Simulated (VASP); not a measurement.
Given:

```xyz
2
Lattice="0.0000 2.2359 2.2359 2.2359 0.0000 2.2359 2.2359 2.2359 0.0000" Properties=species:S:1:pos:R:3 pbc="T T T"
Nb     0.0000     0.0000     0.0000
C      2.2359     2.2359     2.2359
```

These are SCAN meta-GGA, VASP's PBE PAW potentials (set 64) (plane waves; VASP) values and carry that method's errors. Run with 520 eV cut-off, 16×16×16 Γ-centred mesh, tetrahedra with Blöchl corrections, potentials Nb_sv C.

Give the energies of bands 6 to 11 at the high-symmetry points, in eV from the Fermi level.

| band | Γ | X | U | L | W |
|---|---|---|---|---|---|
| 6 | -1.37 | -4.33 | -5.46 | -7.97 | -4.97 |
| 7 | -1.37 | -4.20 | -4.54 | -5.47 | -4.68 |
| 8 | -1.37 | -1.53 | -3.79 | -5.47 | -4.68 |
| 9 | -0.36 | -1.53 | -0.36 | 2.21 | 1.57 |
| 10 | -0.36 | 1.99 | 2.58 | 2.21 | 1.57 |
| 11 | -0.36 | 3.34 | 3.54 | 3.72 | 3.35 |

It has no gap at this level: it comes out as a metal or semimetal.

The compound is NbC in the rock salt structure. It was relaxed first. The electron count is odd and the run is not spin-polarised, which forces a metal.
